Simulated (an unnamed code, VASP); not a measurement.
## WSe2 in two plane-wave programs

Wanted: the spread between two codes on one cell, functional and k mesh. The cell is generated by rule, not measured, and may not be a known phase. Of the first pair: The structure shown is the start of the unnamed-code relaxation below; VASP solves that cell, so the two are compared at the walk's first step.

Method: plane waves, with VASP 6.6.1 beside it; r2SCAN with D3(BJ), in the unnamed code.

## Step 1: The structure

Symmetry: R3m, No. 160, trigonal system. Conventional cell: a = 3.170 Å, b = 3.170 Å, c = 19.500 Å, α = 90.00°, β = 90.00°, γ = 120.00°. Nearest to Se lie 3 W at 2.48 Å. Se has 3 W at 2.48 Å nearest. Nearest to W lie 6 Se at 2.48 Å. Farther neighbours and most contacts between anions are not listed.

## Step 2: unnamed code: relaxation, r2SCAN with D3(BJ)

The unnamed code runs on its default PAW (the set named soft_2) files.

The two programs are compared at the cell with which this relaxation starts, whose forces are those of its first step.

input.yaml reads:

```yaml
crystal:
  lattice:
    - [3.17, 0.0, 0.0]
    - [-1.585, 2.74530053, 0.0]
    - [0.0, 0.0, 19.5]
  atoms:
    - { symbol: Se, position: [0.3333333333, 0.6666666667, 0.0] }
    - { symbol: W, position: [0.0, 0.0, 0.0861538462] }
    - { symbol: Se, position: [0.3333333333, 0.6666666667, 0.1723076923] }
    - { symbol: Se, position: [0.0, 0.0, 0.3333333333] }
    - { symbol: W, position: [0.6666666667, 0.3333333333, 0.4194871795] }
    - { symbol: Se, position: [0.0, 0.0, 0.5056410256] }
    - { symbol: Se, position: [0.6666666667, 0.3333333333, 0.6666666667] }
    - { symbol: W, position: [0.3333333333, 0.6666666667, 0.7528205128] }
    - { symbol: Se, position: [0.6666666667, 0.3333333333, 0.838974359] }
kpoints:
  mp_grid: { grid: [8, 8, 2] }
scf:
  occupations: { method: fixed }
  max_iter: 120
hamiltonian:
  xc: r2scan
  dispersion: d3bj
output: {}
relax:
  f_tol: 0.01
  max_steps: 40
  cell: { fix: [a, b, angles] }
```

Command:

```sh
$ dft run input.yaml --threads 4 --pin off --max-ram 10240MiB --backend cpu --events-out ev --progress --plain --runs-dir out
```

Numbers of over 12 decimals in the logs are rounded to 6 here.

What it wrote:

```text
Warning: the engine holds no damping parameters fitted to this dispersion correction and functional, so the run takes those fitted to r2scan beside the three-body term, which d3bj leaves out (hamiltonian.dispersion, under Limitations)
Engine: dft, x86_64-unknown-linux-gnu
Pseudopotentials: kind: paw
Pseudopotential: Se, paw, valence charge 16, recommended cutoff 500 eV (meta_gga), Se.paw
Pseudopotential: W, paw, valence charge 14, recommended cutoff 500 eV (meta_gga), W.paw
Functional definition: r2SCAN
  parameter k0 = 0.174
  parameter k1 = 0.065
  parameter a1 = 4.9479
  exchange = r2scan_x(k0 = k0, k1 = k1, a1 = a1)
  correlation = r2scan_c
Crystal: 9 atoms, lattice volume = 169.701 Å³
Basis set: ecut = 500 eV, 4289 PW (Γ), exchange–correlation on 96×96×576 points (64 copies of the dense FFT grid, shifted against one another)
Bands: 83, of which v1, the nominal top of the filled ones, is band 69 counted from 1 (68 counted from 0)
Symmetry: 18 space group operations
Space group: R3m (ITA 160), of the structure as read, at distance tolerance 5.5e-5 Å
k-points: 20 of 128 (time reversal used)
Non-local potential: Se, projectors of the file, l = 0: 2, l = 1: 2, l = 2: 3, l = 3: 1
Non-local potential: W, projectors of the file, l = 0: 3, l = 1: 2, l = 2: 2, l = 3: 1
PAW form: soft (Blöchl's): semilocal exchange-correlation on the pseudo side does not see the compensation charge
PAW frozen core: Se, regenerated for the run's functional (the file was generated under x = pbe(κ = 0.804, μ = 0.219515), c = pbe(β = 0.066725))
PAW frozen core: W, regenerated for the run's functional (the file was generated under x = pbe(κ = 0.804, μ = 0.219515), c = pbe(β = 0.066725))
PAW one-centre angular grid: Se, 590 points (default); XC on 160 Gauss nodes
PAW one-centre angular grid: W, 590 points (default); XC on 160 Gauss nodes
Initial density: superposition of atomic densities (neutral atoms: chi_scale 0, normalization atom), corrected by the library's trained network
Initial wavefunctions: pseudopotential atomic-orbital guess
Functional: x = r2scan, c = r2scan; τ floored in thin density (d = 2e-4 eV/Å³)
SCF iter   1: F=—  HF=-64067.274796 eV  |F-HF|=—  |Δ(HF+E_count)|=         —  Δρ=6.52e-3  dr2=4.97e-2  dr2_τ=1.74e-1  ethr=1.77e-3  ⟨swp⟩=5.0  Hψ=4861  notcnv=0  defer=203
preconditioner: auto → Resta (q_TF=auto, 2.636 Å⁻¹)  ε∞=5.6  [insulator: Δε(μ)=1.345 eV  Ē_g=9.760 eV  n_scr=70 (ndim 8)  ℏωp=20.9 eV  f_vac=0.034  ε∞_Penn≈5.6]
SCF iter   2: F=—  HF=-64067.506488 eV  |F-HF|=—  |Δ(HF+E_count)|=   2.32e-1  Δρ=4.36e-3  dr2=1.56e-2  dr2_τ=1.56e-3  ethr=3.60e-5  ⟨swp⟩=2.9  Hψ=3257  notcnv=0  defer=229
SCF iter   3: F=—  HF=-64067.520965 eV  |F-HF|=—  |Δ(HF+E_count)|=   1.45e-2  Δρ=1.54e-3  dr2=2.15e-3  dr2_τ=1.49e-4  ethr=1.13e-5  ⟨swp⟩=2.0  Hψ=2022  notcnv=0  defer=232
SCF iter   4: F=—  HF=-64067.522972 eV  |F-HF|=—  |Δ(HF+E_count)|=   2.01e-3  Δρ=1.98e-4  dr2=5.70e-5  dr2_τ=4.72e-6  ethr=1.56e-6  ⟨swp⟩=2.0  Hψ=2321  notcnv=0  defer=233
SCF iter   5: F=—  HF=-64067.523131 eV  |F-HF|=—  |Δ(HF+E_count)|=   1.59e-4  Δρ=7.59e-5  dr2=1.21e-5  dr2_τ=6.22e-7  ethr=4.13e-8  ⟨swp⟩=2.0  Hψ=2874  notcnv=0  defer=127
SCF iter   6: F=—  HF=-64067.523138 eV  |F-HF|=—  |Δ(HF+E_count)|=   6.84e-6  Δρ=2.70e-5  dr2=3.10e-6  dr2_τ=2.67e-7  ethr=8.75e-9  ⟨swp⟩=2.0  Hψ=2094  notcnv=0  defer=125
SCF iter   7: F=-64067.523138 eV  HF=-64067.523138 eV  |F-HF|=9.51e-8  |Δ(HF+E_count)|=   2.28e-7  Δρ=7.85e-6  dr2=7.77e-8  dr2_τ=1.59e-8  ethr=7.25e-11  ⟨swp⟩=3.9  Hψ=5935  notcnv=0
SCF 1 converged in 7 iterations: F = -64067.523138 eV  dr2 = 7.77e-8
  greatest PAW one-centre occupation: 1.000 electrons in one spin orbital (limit 2), on the Se atom at site 8 (counted from 0), in its partial waves of l = 2
relax step   1: F+E_penalty+E_count = -64067.52313760 eV  Δ(F+E_penalty+E_count) = +0.000e0 eV  max|allowed force component| = 5.683e-1 eV/Å  Δτ_max = 0.0000 Å  P = +11.197 GPa  Ω = 169.701 Å³  fix = [a, b, alpha, beta, gamma]  reactions: a +13.508, b +13.508 GPa  (7 SCF iters, dr2 threshold 1.00e-7 eV, accepted)
[...]
relax step   4: F+E_penalty+E_count = -64067.59238155 eV  Δ(F+E_penalty+E_count) = -1.764e-3 eV  max|allowed force component| = 2.589e-3 eV/Å  Δτ_max = 0.0100 Å  P = +7.197 GPa  Ω = 174.826 Å³  energy of the carried Pulay correction = -1.065e-3 eV  fix = [a, b, alpha, beta, gamma]  reactions: a +10.829, b +10.829 GPa  (7 SCF iters, dr2 threshold 6.15e-8 eV, accepted)
[...]
relax step   5: F+E_penalty+E_count = -64067.59252646 eV  Δ(F+E_penalty+E_count) = -1.449e-4 eV  max|allowed force component| = 4.601e-4 eV/Å  Δτ_max = 0.0029 Å  P = +7.247 GPa  Ω = 174.513 Å³  energy of the carried Pulay correction = -1.001e-3 eV  fix = [a, b, alpha, beta, gamma]  reactions: a +10.866, b +10.866 GPa  (7 SCF iters, dr2 threshold 1.08e-8 eV, accepted)
[...]
relax step   6: F+E_penalty+E_count = -64067.59364337 eV  Δ(F+E_penalty+E_count) = -1.117e-3 eV  max|allowed force component| = 4.656e-4 eV/Å  Δτ_max = 0.0000 Å  P = +7.250 GPa  Ω = 174.513 Å³  fix = [a, b, alpha, beta, gamma]  reactions: a +10.867, b +10.867 GPa  stress off target by 1.59e-2 GPa on what of the cell is left free  SCF on the basis re-selected at this cell (its energy is not comparable with the rows above)  (6 SCF iters)
basis re-selected at this cell: Δ(F+E_penalty+E_count) = -1.117e-3 eV, ΔP = +0.003 GPa vs the last step (what re-selecting the basis moved, of the pressure what is left beyond the Pulay correction that the steps carried, after the strain that the cell walked since its last selection, with what the two solves' SCF thresholds leave and, on support functions, any second-order correction that the steps lacked; it is no measure of the basis error at this ecutwfc). The dense FFT grid was sized anew with the basis: this SCF ran on 24×24×150 points, the steps before it on 24×24×144, so part of this shift can come from that change (see relax.cell in the input reference). [rest of the remark cut]
SCF converged after 6 iterations
Free energy (F): -64067.593643 eV
Harris-Foulkes:  -64067.593643 eV  (|F-HF|=1.38e-10)
Internal energy: -64067.593643 eV  (E = F + TS)
E sigma→0 (E₀):  -64067.593643 eV
Fermi energy:    13.161237 eV
--- Per-component energies (eV) ---
  E_band       = -2546.939541
  E_kinetic    = 2085.536005
  E_local      = -17177.032069  (includes V_loc(G=0)·N_el)
  E_nonlocal   = -3565.379367
  E_hartree    = 8312.316027
  E_xc         = -1345.621386
  E_vxc        = -1426.375760  (∫ρ·V_xc dr)
  E_paw        = -37330.757044  (= ΣΔE_a)
  E_vpaw       = 840.087088  (= ΣTr[D̂ρ^β])
  E_aug_tail   = -0.001391  (compensation charges beyond the density's cutoff)
  E_vtau       = 71.593870  (kinetic-family band-sum trace: ∫τ·v_τ [+ j·A + Jᵃ·Aᵃ] dr)
  E_ewald      = -15032.230723
  E_disp       = -2.071228  (pairwise vdW)
  E_core_change = -12.352468  (= ΣΔE_core)
  E_smearing   = -0.000000  (= −TS)
  E_closure    = 0.000000  (closes the sum)
  Σ components = -64067.593643   (vs F -64067.593643, Δ=0.00e0)
--- Forces (eV/Å), atoms counted from 1 ---
  atom   1  Se     0.00000000     0.00000000    -0.00020466
  atom   2  W     -0.00000000    -0.00000000    -0.00025931
  atom   3  Se     0.00000000     0.00000000     0.00046644
  atom   4  Se     0.00000000     0.00000000    -0.00020466
  atom   5  W     -0.00000000    -0.00000000    -0.00025931
  atom   6  Se     0.00000000     0.00000000     0.00046644
  atom   7  Se     0.00000000     0.00000000    -0.00020466
  atom   8  W     -0.00000000    -0.00000000    -0.00025931
  atom   9  Se     0.00000000     0.00000000     0.00046644
  max |Σ_I F_I| component: 7.42e-6 eV/Å
--- Stress (GPa, compression-positive) ---
       10.867152       0.000000      -0.000000
        0.000000      10.867152       0.000000
       -0.000000       0.000000       0.015900
  P = ⅓ Tr σ = 7.2501 GPa (72.501 kbar)
--- Relaxed structure (5 steps of the walk, 5 accepted, 1 SCFs on fresh bases) ---
  F+E_penalty+E_count = -64067.59364337 eV   max|allowed force component| = 4.656e-4 eV/Å   (the final SCF, on the basis selected at the relaxed cell)
  cell:  # Å, volume = 174.5133 Å³
    - [3.170000, 0, 0]
    - [-1.585000, 2.745301, 0]
    - [0, 0, 20.052996]
  atoms:
    - { symbol: Se, position: [0.333333, 0.666667, 0.000815633] }
    - { symbol: W, position: [0, 0, 0.086134] }
    - { symbol: Se, position: [0.333333, 0.666667, 0.171512] }
    - { symbol: Se, position: [7.42709313501086e-19, 0, 0.334149] }
    - { symbol: W, position: [0.666667, 0.333333, 0.419467] }
    - { symbol: Se, position: [-7.24638151269665e-19, 0, 0.504845] }
    - { symbol: Se, position: [0.666667, 0.333333, 0.667482] }
    - { symbol: W, position: [0.333333, 0.666667, 0.752801] }
    - { symbol: Se, position: [0.666667, 0.333333, 0.838179] }
```

Run time: 50 s. Hardware: 4 threads of Intel Xeon Platinum 8259CL at 2.50GHz (Skylake/Cascade Lake), shared host; peak memory 1.1 GiB.

In the SCF lines HF is the Harris–Foulkes energy and dr2 the Hartree energy of the density residual, in eV; the loop may stop once dr2 is under the threshold and the program's other checks hold. Hψ counts applications of the Hamiltonian.

## Step 3: VASP: single point, r2SCAN with D3(BJ), start cell, pair 1

The same cell, functional and mesh now go to VASP, with its own data sets.

Lines of VASP's logs that name or quote its potential files are left out.

INCAR reads:

```
SYSTEM = WSe2
PREC = Accurate
ENCUT = 580
EDIFF = 1E-06
NELM = 120
ISMEAR = 0
SIGMA = 0.01
LREAL = .FALSE.
ALGO = Normal
METAGGA = R2SCAN
IVDW = 12
VDW_S6 = 1
VDW_S8 = 0.78981345
VDW_A1 = 0.49484001
VDW_A2 = 5.73083694
LASPH = .TRUE.
NBANDS = 36
LORBIT = 11
LWAVE = .FALSE.
LCHARG = .FALSE.
ISIF = 2
GGA_COMPAT = .FALSE.
EFERMI = MIDGAP
LMIXTAU = .TRUE.
KPAR = 2
```

POSCAR reads:

```
WSe2
1.0
    3.1700000000      0.0000000000      0.0000000000
   -1.5850000000      2.7453010000      0.0000000000
    0.0000000000      0.0000000000     19.5000000000
Se W
6 3
Direct
    0.3333332119      0.6666664238      0.0000000000
    0.3333332119      0.6666664238      0.1723076923
    0.0000000000      0.0000000000      0.3333333333
    0.0000000000      0.0000000000      0.5056410256
    0.6666666060      0.3333332119      0.6666666667
    0.6666666060      0.3333332119      0.8389743590
    0.0000000000      0.0000000000      0.0861538462
    0.6666666060      0.3333332119      0.4194871795
    0.3333332119      0.6666664238      0.7528205128
```

KPOINTS reads:

```
Automatic mesh
0
Gamma
8 8 2
0 0 0
```

The projector-augmented-wave data sets are Se and W (PBE family, release 64).

Command:

```sh
$ mpirun -np 2 vasp_std
```

What it wrote:

```text
[banner, memory and clock lines left out]
running    2 mpi-ranks, on    1 nodes
 distrk:  each k-point on    1 cores,    2 groups
 distr:  one band on    1 cores,    1 groups

 POSCAR found type information on POSCAR SeW
 POSCAR found :  2 types and       9 ions
|                                                                             |
|               ----> ADVICE to this user running VASP <----                  |
|                                                                             |
|     You enforced a specific xc type in the INCAR file but a different       |
|     [... a line on the potential file left out ...]
|     I HOPE YOU KNOW WHAT YOU ARE DOING!                                     |
|                                                                             |

 LDA part: xc-table for (None), standard interpolation
 POSCAR, INCAR and KPOINTS ok, starting setup
 FFT: planning ... GRIDC
 FFT: planning ... GRID_SOFT
 FFT: planning ... GRID
 WAVECAR not read
 entering main loop
       N       E                     dE             d eps       ncg     rms          rms(c)
DAV:   1     0.139447475658E+03    0.13945E+03   -0.26071E+04  1440   0.149E+03
DAV:   2    -0.221961825256E+03   -0.36141E+03   -0.34591E+03  1852   0.304E+02
DAV:   3    -0.251234846747E+03   -0.29273E+02   -0.28697E+02  1772   0.813E+01
DAV:   4    -0.252071489562E+03   -0.83664E+00   -0.83090E+00  2016   0.141E+01
DAV:   5    -0.252086599933E+03   -0.15110E-01   -0.15083E-01  1860   0.181E+00    0.397E+01
DAV:   6    -0.253838823591E+03   -0.17522E+01   -0.92280E+00  2048   0.124E+01    0.191E+01
DAV:   7    -0.248467315135E+03    0.53715E+01   -0.80535E+00  1936   0.129E+01    0.101E+01
DAV:   8    -0.249033037820E+03   -0.56572E+00   -0.14208E+00  1932   0.675E+00    0.886E-01
DAV:   9    -0.248787618811E+03    0.24542E+00   -0.24643E-01  1948   0.250E+00    0.951E-01
DAV:  10    -0.248363473430E+03    0.42415E+00   -0.23735E-02  1728   0.976E-01    0.972E-01
DAV:  11    -0.247269289583E+03    0.10942E+01   -0.65040E-02  1624   0.155E+00    0.103E+00
DAV:  12    -0.245903086103E+03    0.13662E+01   -0.14738E-01  1496   0.265E+00    0.351E-01
DAV:  13    -0.245237976172E+03    0.66511E+00   -0.45387E-02  1668   0.134E+00    0.390E-01
DAV:  14    -0.245192615508E+03    0.45361E-01   -0.15931E-03  1872   0.257E-01    0.354E-01
[...]
DAV:  38    -0.244963938844E+03    0.25102E-07   -0.10794E-05  1824   0.187E-02    0.690E-02
DAV:  39    -0.244963882383E+03    0.56461E-04   -0.33149E-06  1308   0.116E-02    0.654E-02
DAV:  40    -0.244963937541E+03   -0.55157E-04   -0.48513E-05  1948   0.393E-02    0.277E-02
DAV:  41    -0.244963961289E+03   -0.23748E-04   -0.11757E-04  1752   0.513E-02    0.673E-03
DAV:  42    -0.244963959574E+03    0.17146E-05   -0.23290E-05  1904   0.225E-02    0.385E-03
DAV:  43    -0.244963977311E+03   -0.17737E-04   -0.57640E-06  1508   0.187E-02    0.503E-03
DAV:  44    -0.244963979397E+03   -0.20861E-05   -0.17573E-06   808   0.101E-02    0.892E-03
DAV:  45    -0.244963980077E+03   -0.68014E-06   -0.22611E-07   764   0.344E-03
   1 F= -.24709574E+03 E0= -.24709574E+03  d E =0.000000E+00
```

Parts of OUTCAR (step 3):

```text
ion  position               nearest neighbor table
   1  0.333  0.667  0.000-   7 2.48   7 2.48   7 2.48
   2  0.333  0.667  0.172-   7 2.48   7 2.48   7 2.48
   3  0.000  0.000  0.333-   8 2.48   8 2.48   8 2.48
   4  0.000  0.000  0.506-   8 2.48   8 2.48   8 2.48
   5  0.667  0.333  0.667-   9 2.48   9 2.48   9 2.48
   6  0.667  0.333  0.839-   9 2.48   9 2.48   9 2.48
   7  0.000  0.000  0.086-   2 2.48   1 2.48   2 2.48   2 2.48   1 2.48   1 2.48
   8  0.667  0.333  0.419-   4 2.48   4 2.48   3 2.48   3 2.48   4 2.48   3 2.48
   9  0.333  0.667  0.753-   5 2.48   5 2.48   6 2.48   6 2.48   5 2.48   6 2.48

  LATTYP: Found a hexagonal cell.
 ALAT       =     3.1700000000
 C/A-ratio  =     6.1514195584

 Subroutine GETGRP returns: Found  6 space group operations
 (whereof  6 operations were pure point group operations)

The static configuration has the point symmetry C_3v.

 Found     20 irreducible k-points:

   k-points           NKPTS =     20   k-points in BZ     NKDIM =     20   number of bands    NBANDS=     36

   dimension x,y,z NGX =    28 NGY =   28 NGZ =  160
   dimension x,y,z NGXF=    56 NGYF=   56 NGZF=  320

   ENCUT  =  580.0 eV  42.63 Ry    6.53 a.u.   6.22  6.22 38.29*2*pi/ulx,y,z

   NELECT =      54.0000    total number of electrons

 k-points in reciprocal lattice and weights: Automatic mesh
   0.00000000  0.00000000  0.00000000       0.008
   0.12500000  0.00000000  0.00000000       0.047
   0.25000000  0.00000000  0.00000000       0.047
   0.37500000  0.00000000  0.00000000       0.047
   0.50000000  0.00000000  0.00000000       0.023
   0.12500000  0.12500000  0.00000000       0.047
   0.25000000  0.12500000  0.00000000       0.094
   0.37500000  0.12500000  0.00000000       0.094
   0.25000000  0.25000000  0.00000000       0.047
[...]
0.25000000  0.25000000  0.50000000       0.047
   0.37500000  0.25000000  0.50000000       0.047

 average (electrostatic) potential at core
       1 -57.0436       2 -57.0449       3 -57.0436       4 -57.0449       5 -57.0436
       6 -57.0449       7 -45.5418       8 -45.5418       9 -45.5418

 E-fermi :   6.3474

 k-point     1 :       0.0000    0.0000    0.0000
  band No.  band energies     occupation
    ...
     23       4.4530      2.00000
     24       4.4530      2.00000
     25       4.4530      2.00000
     26       5.5347      2.00000
     27       5.5347      2.00000
     28       8.9947      0.00000
     29       8.9947      0.00000
     30       9.0561      0.00000
     31       9.0561      0.00000
     32       9.0561      0.00000
    ...

 k-point     2 :       0.1250    0.0000    0.0000
  band No.  band energies     occupation
    ...
     23       4.1884      2.00000
     24       4.3625      2.00000
     25       4.8325      2.00000
     26       5.2872      2.00000
     27       5.2891      2.00000
     28       8.1922      0.00000
     29       8.3973      0.00000
     30       8.5417      0.00000
     31       8.6957      0.00000
     32       8.7409      0.00000
    ...

 k-point     3 :       0.2500    0.0000    0.0000
  band No.  band energies     occupation
    ...
     23       4.0856      2.00000
     24       4.0910      2.00000
     25       4.2454      2.00000
     26       4.4165      2.00000
     27       4.4689      2.00000
     28       7.2565      0.00000
     29       7.8873      0.00000
     30       7.9950      0.00000
     31       8.2309      0.00000
     32       8.4015      0.00000
    ...

 Edisp (eV)   -2.13176

  Total      13.74236    13.74236     6.56846     0.00000    -0.00000    -0.00000
  in kB     129.74422   129.74427    62.01405     0.00000    -0.00000    -0.00000
  external pressure =      107.17 kB  Pullay stress =        0.00 kB

  energy-cutoff  :      580.00
  volume of cell :      169.70
      direct lattice vectors                 reciprocal lattice vectors
     3.170000000  0.000000000  0.000000000     0.315457413  0.182129391  0.000000000
    -1.585000000  2.745301000  0.000000000     0.000000000  0.364258783  0.000000000
     0.000000000  0.000000000 19.500000000     0.000000000  0.000000000  0.051282051

 POSITION                                       TOTAL-FORCE (eV/Angst)
 -----------------------------------------------------------------------------------
     -0.00000      1.83020      0.00000        -0.000000      0.000000     -0.506429
     -0.00000      1.83020      3.36000         0.000000      0.000000      0.532997
      0.00000      0.00000      6.50000        -0.000000      0.000000     -0.506429
      0.00000      0.00000      9.86000        -0.000000     -0.000000      0.532997
      1.58500      0.91510     13.00000        -0.000000     -0.000000     -0.506429
      1.58500      0.91510     16.36000         0.000000     -0.000000      0.532997
      0.00000      0.00000      1.68000         0.000000     -0.000000     -0.026568
      1.58500      0.91510      8.18000         0.000000      0.000000     -0.026568
     -0.00000      1.83020     14.68000        -0.000000      0.000000     -0.026568
 -----------------------------------------------------------------------------------
    total drift:                                0.000000      0.000716     -0.000639

  FREE ENERGIE OF THE ION-ELECTRON SYSTEM (eV)
  ---------------------------------------------------
  free  energy   TOTEN  =      -247.0957414975 eV

  energy  without entropy=     -247.0957414975  energy(sigma->0) =     -247.09574150

 total charge
# of ion       s       p       d       tot
------------------------------------------
    1        1.478   2.434   0.083   3.995
    2        1.479   2.433   0.083   3.994
    3        1.478   2.434   0.083   3.995
    4        1.479   2.433   0.083   3.994
    5        1.478   2.434   0.083   3.995
    6        1.479   2.433   0.083   3.994
    7        0.544   0.700   4.345   5.589
    8        0.544   0.700   4.345   5.589
    9        0.544   0.700   4.345   5.589
--------------------------------------------------
tot         10.502  16.702  13.530  40.735

[... 3 further parts left out ...]
```

This run has no spin polarisation, so a moment on W, if there is one, isn't seen.

[end of part 1 of 2]

[Lines on the potential files, build, host, timing and source positions are cut from VASP's logs without a mark.]

[Logs are printed without paths, hosts, clocks, repeated set-up lines and the standing remarks that a program may print on its own settings, such as how far it seeks lower states.]

[Hosts, paths, dates, database ids (printed as entryN), source tags and the programs' standing remarks are cut or masked in the printed files.]

[VASP runs that did not converge can be left out without a line of their own.]
